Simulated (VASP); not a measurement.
Consider the following.

```
CrO2
1.0
    4.51042     0.00000     0.00000
    0.00000     4.51042     0.00000
    0.00000     0.00000     2.97764
Cr O
2 4
Direct
  0.00000   0.00000   0.00000
  0.50000   0.50000   0.50000
  0.30303   0.30303   0.00000
  0.80303   0.19697   0.50000
  0.19697   0.80303   0.50000
  0.69697   0.69697   0.00000
```
Starting moments (μB, in the order of the record's atoms Cr Cr O O O O): 2.1 2.1 -0.1 -0.1 -0.1 -0.1.

Level of theory: vdW-DF2, VASP's PBE PAW potentials (set 64) (plane waves; VASP). Settings: 520 eV cut-off, 8×8×11 Γ-centred mesh, tetrahedra with Blöchl corrections, potentials Cr_pv O.

The cores are frozen, which limits the accuracy of field gradients.

Give the principal components of the electric field gradient (V/Å²) and the asymmetry η at each nucleus, with the components ordered |Vzz| ≥ |Vxx| ≥ |Vyy| and η = (Vyy − Vxx)/Vzz.

```tsv
atom	Vxx	Vyy	Vzz	η
Cr1	28.9	15.7	-44.6	0.295
Cr2	28.9	15.7	-44.6	0.295
O3	-19.4	-4.0	23.4	0.66
O4	-19.4	-4.0	23.4	0.66
O5	-19.4	-4.0	23.4	0.66
O6	-19.4	-4.0	23.4	0.66
```

The compound is CrO2 in the rutile structure. It was relaxed first, which changed the volume by +6 %.
